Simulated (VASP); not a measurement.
Method: PBE GGA, VASP's PBE PAW potentials (set 64) (plane waves; VASP).

VASP ran on this input.

POSCAR:
```
Ag2O
4.712850
  1.0000000541   0.0000000000   0.0000000000
  0.0000000000   1.0000000541   0.0000000000
  0.0000000000   0.0000000000   1.0000000541
Ag O
4 2
Cart
  0.7500000405   0.2500000135   0.7500000405
  0.2500000135   0.7500000405   0.7500000405
  0.7500000405   0.7500000405   0.2500000135
  0.2500000135   0.2500000135   0.2500000135
  0.0000000000   0.0000000000   0.0000000000
  0.5000000270   0.5000000270   0.5000000270
```

File KPOINTS:
```
K-points
0
gamma
7 7 7
```

**INCAR**
```
# general
SYSTEM =Ag2O
PREC   =Accurate
ENCUT  =520
LREAL  =F
LASPH  =T

# electronic loop
EDIFF  =1E-7
NELM   =100
ALGO   =Normal
LMAXMIX=4

# smearing
ISMEAR =1
SIGMA  =0.1

# functional
GGA    =PE

# ions
ISIF   =2

# output
LWAVE  =F
LCHARG =F
```

POTCAR, in this order: Ag O (PBE.64 set). Program: vasp_std.

The run wrote:

File OSZICAR:
```
       N       E                     dE             d eps       ncg     rms          rms(c)
DAV:   1     0.390563103738E+03    0.39056E+03   -0.29140E+04  1320   0.164E+03
DAV:   2    -0.265385901669E+01   -0.39322E+03   -0.38274E+03  1457   0.364E+02
DAV:   3    -0.251823935450E+02   -0.22529E+02   -0.22295E+02  1485   0.862E+01
DAV:   4    -0.254666429284E+02   -0.28425E+00   -0.28382E+00  1393   0.104E+01
DAV:   5    -0.254694181025E+02   -0.27752E-02   -0.27725E-02  1542   0.995E-01    0.222E+01
DAV:   6    -0.216360101034E+02    0.38334E+01   -0.24729E+01  1630   0.369E+01    0.128E+01
DAV:   7    -0.213785935843E+02    0.25742E+00   -0.22655E+00  1422   0.125E+01    0.929E+00
DAV:   8    -0.214928203962E+02   -0.11423E+00   -0.15653E+00  1448   0.673E+00    0.415E+00
DAV:   9    -0.213615696544E+02    0.13125E+00   -0.37578E-01  1696   0.391E+00    0.111E+00
DAV:  10    -0.213582382064E+02    0.33314E-02   -0.50585E-02  1341   0.124E+00    0.183E-01
DAV:  11    -0.213582912395E+02   -0.53033E-04   -0.93190E-04  1586   0.175E-01    0.128E-01
DAV:  12    -0.213583377579E+02   -0.46518E-04   -0.13516E-04  1488   0.102E-01    0.537E-02
DAV:  13    -0.213583105337E+02    0.27224E-04   -0.11777E-04  1950   0.872E-02    0.131E-02
DAV:  14    -0.213583118265E+02   -0.12928E-05   -0.14155E-05  1342   0.232E-02    0.114E-02
DAV:  15    -0.213583111643E+02    0.66224E-06   -0.29362E-06  1431   0.103E-02    0.159E-03
DAV:  16    -0.213583110800E+02    0.84260E-07   -0.16163E-07   858   0.356E-03
   1 F= -.21358311E+02 E0= -.21358441E+02  d E =0.390768E-03
```

**OUTCAR**
```
------------------------ aborting loop because EDIFF is reached ----------------------------------------
  FORCE on cell =-STRESS in cart. coord.  units (eV):
  Direction    XX          YY          ZZ          XY          YZ          ZX
  --------------------------------------------------------------------------------------
  Total        3.2990432      3.2990432      3.2990432      0.0000000      0.0000000     -0.0000000
  in kB       50.4949168     50.4949168     50.4949168      0.0000000      0.0000000     -0.0000000
  external PRESSURE =      50.4949168 kB  Pullay stress =       0.0000000 kB
  volume of cell :      104.68
      direct lattice vectors                 reciprocal lattice vectors
     4.712850255  0.000000000  0.000000000     0.212185821  0.000000000  0.000000000
     0.000000000  4.712850255  0.000000000     0.000000000  0.212185821  0.000000000
     0.000000000  0.000000000  4.712850255     0.000000000  0.000000000  0.212185821
  FREE ENERGIE OF THE ION-ELECTRON SYSTEM (eV)
  ---------------------------------------------------
  free  energy   TOTEN  =       -21.3583110800 eV

  energy  without entropy=      -21.3587018476  energy(sigma->0) =      -21.35844134
```
(Selected blocks of OUTCAR.)

The compound is Ag2O in the cuprite structure. This cell is one point of a volume scan, at 0.94 of the reference volume.
